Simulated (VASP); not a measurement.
Level of theory: r2SCAN meta-GGA, VASP's PBE PAW potentials (set 64) (plane waves; VASP).

VASP ran on this input.

KPOINTS:
```
K-points
0
gamma
8 8 8
```

**INCAR**
```
# general
SYSTEM   =  YN
PREC     =  Accurate
ENCUT    =  600
LREAL    =  .FALSE.
LASPH    =  .TRUE.

# electronic loop
EDIFF    =  1E-7
NELM     =  100   # most electronic steps
ALGO     =  Normal
LMAXMIX  =  4
LMIXTAU  =  .TRUE.

# smearing
ISMEAR   =  0   # Gaussian
SIGMA    =  0.05

# functional
METAGGA  =  R2SCAN

# ions
ISIF     =  2   # forces and stress, cell fixed

# output
LWAVE    =  .FALSE.
LCHARG   =  .FALSE.
```

POSCAR:
```
YN
2.4848960
  0.0000000000   0.9852218494   0.9852218494
  1.0000001772   0.0000000000   0.9852218494
  1.0000001772   0.9852218494   0.0000000000
Y N
1 1
Cart
  0.0000000000   0.0000000000   0.0000000000
  1.0000001772   0.9852218494   0.9852218494
```

POTCAR, in this order: Y_sv N (PBE.64 set). Program: vasp_std.

The resulting files:

File OUTCAR:
```
 ion  position               nearest neighbor table
   1  0.000  0.000  0.000-   2 2.45   2 2.45   2 2.45   2 2.45   2 2.48   2 2.48
   2  0.500  0.500  0.500-   1 2.45   1 2.45   1 2.45   1 2.45   1 2.48   1 2.48
  LATTYP: Found a body centered tetragonal cell.
 ALAT       =     3.4622406373
 C/A-ratio  =     1.4354267658
 Subroutine PRICEL returns:
 Original cell was already a primitive cell.
 Subroutine GETGRP returns: Found 16 space group operations
The static configuration has the point symmetry D_4h.
The dynamic configuration has the point symmetry D_4h.
 Subroutine INISYM returns: Found 16 space group operations
 Subroutine IBZKPT returns following result:
 Found     59 irreducible k-points:

 Following reciprocal coordinates:
            Coordinates               Weight
  0.000000  0.000000  0.000000      1.000000
  0.125000 -0.000000 -0.000000      8.000000
  0.250000 -0.000000 -0.000000      8.000000
  0.375000  0.000000  0.000000      8.000000
  0.500000 -0.000000 -0.000000      4.000000
  0.125000  0.125000  0.000000      4.000000
  0.250000  0.125000 -0.000000     16.000000
  0.375000  0.125000 -0.000000     16.000000
  0.500000  0.125000  0.000000     16.000000
 -0.375000  0.125000  0.000000     16.000000
 -0.250000  0.125000  0.000000     16.000000
 -0.125000  0.125000  0.000000      8.000000
  0.250000  0.250000  0.000000      4.000000
  0.375000  0.250000  0.000000     16.000000
  0.500000  0.250000 -0.000000     16.000000
 -0.375000  0.250000  0.000000     16.000000
 -0.250000  0.250000  0.000000      8.000000
  0.375000  0.375000  0.000000      4.000000
  0.500000  0.375000 -0.000000     16.000000
 -0.375000  0.375000  0.000000      8.000000
  0.500000  0.500000  0.000000      2.000000
  0.000000  0.125000  0.125000      2.000000
  0.250000  0.125000  0.125000      4.000000
...
```

**OSZICAR**
```
       N       E                     dE             d eps       ncg     rms          rms(c)
DAV:   1     0.459948059133E+02    0.45995E+02   -0.95965E+03  1416   0.152E+03
DAV:   2    -0.375127397153E+02   -0.83508E+02   -0.76847E+02  1844   0.287E+02
DAV:   3    -0.415016807517E+02   -0.39889E+01   -0.39536E+01  1860   0.569E+01
DAV:   4    -0.416603076778E+02   -0.15863E+00   -0.15828E+00  1964   0.986E+00
DAV:   5    -0.416639769500E+02   -0.36693E-02   -0.36689E-02  1788   0.119E+00    0.315E+01
DAV:   6    -0.329866350878E+02    0.86773E+01   -0.11675E+01  1764   0.300E+01    0.298E+01
DAV:   7    -0.333922642017E+02   -0.40563E+00   -0.93684E-01  1916   0.890E+00    0.210E+01
DAV:   8    -0.331653979146E+02    0.22687E+00   -0.57757E-01  1736   0.103E+01    0.305E+00
DAV:   9    -0.333052054721E+02   -0.13981E+00   -0.51760E-01  1508   0.953E+00    0.260E+00
DAV:  10    -0.334415383286E+02   -0.13633E+00   -0.20691E-01  1652   0.466E+00    0.672E-01
DAV:  11    -0.334378219493E+02    0.37164E-02   -0.98307E-03  1908   0.835E-01    0.632E-01
DAV:  12    -0.334353224998E+02    0.24994E-02   -0.70744E-03  1700   0.637E-01    0.206E-01
DAV:  13    -0.334339468263E+02    0.13757E-02   -0.94403E-03  1700   0.851E-01    0.277E-01
DAV:  14    -0.334357205005E+02   -0.17737E-02   -0.21835E-03  1676   0.526E-01    0.820E-02
DAV:  15    -0.334357727831E+02   -0.52283E-04   -0.11000E-04  2084   0.118E-01    0.960E-02
DAV:  16    -0.334357293337E+02    0.43449E-04   -0.66508E-05  1840   0.554E-02    0.109E-02
DAV:  17    -0.334357667895E+02   -0.37456E-04   -0.17960E-05  1628   0.509E-02    0.141E-02
DAV:  18    -0.334357412614E+02    0.25528E-04   -0.40677E-06  1948   0.224E-02    0.318E-03
DAV:  19    -0.334357456116E+02   -0.43501E-05   -0.25849E-07  1744   0.508E-03    0.452E-03
DAV:  20    -0.334357416073E+02    0.40042E-05   -0.29104E-07  1628   0.563E-03    0.187E-03
DAV:  21    -0.334357422598E+02   -0.65247E-06   -0.65493E-08   864   0.317E-03    0.751E-04
DAV:  22    -0.334357419334E+02    0.32638E-06   -0.10771E-08   808   0.112E-03    0.392E-04
DAV:  23    -0.334357415508E+02    0.38261E-06   -0.64853E-09   812   0.752E-04    0.124E-04
DAV:  24    -0.334357419631E+02   -0.41234E-06   -0.22631E-09   808   0.481E-04    0.173E-04
DAV:  25    -0.334357418738E+02    0.89314E-07   -0.68176E-10   796   0.263E-04
   1 F= -.33435742E+02 E0= -.33435742E+02  d E =-.178145E-16
```

### OUTCAR
```
------------------------ aborting loop because EDIFF is reached ----------------------------------------
  FORCE on cell =-STRESS in cart. coord.  units (eV):
  Direction    XX          YY          ZZ          XY          YZ          ZX
  --------------------------------------------------------------------------------------
  Total       -0.8428160     -0.2276686     -0.2276686      0.0000000      0.0000000     -0.0000000
  in kB      -45.3336349    -12.2459079    -12.2459079      0.0000000      0.0000000     -0.0000000
  external PRESSURE =     -23.2751502 kB  Pullay stress =       0.0000000 kB
  volume of cell :       29.79
      direct lattice vectors                 reciprocal lattice vectors
     0.000000000  2.448173833  2.448173833    -0.201215629  0.204233863  0.204233863
     2.484896440  0.000000000  2.448173833     0.201215629 -0.204233863  0.204233863
     2.484896440  2.448173833  0.000000000     0.201215629  0.204233863 -0.204233863
 POSITION                                       TOTAL-FORCE (eV/Angst)
 -----------------------------------------------------------------------------------
      0.00000      0.00000      0.00000         0.000000      0.000000     -0.000000
      2.48490      2.44817      2.44817         0.000000      0.000000      0.000000
 -----------------------------------------------------------------------------------
    total drift:                                0.000000      0.000000      0.000000
  FREE ENERGIE OF THE ION-ELECTRON SYSTEM (eV)
  ---------------------------------------------------
  free  energy   TOTEN  =       -33.4357418738 eV

  energy  without entropy=      -33.4357418738  energy(sigma->0) =      -33.43574187
```
(Selected blocks of OUTCAR.)

The compound is YN in the rock salt structure. This cell was strained or had an atom moved on purpose.
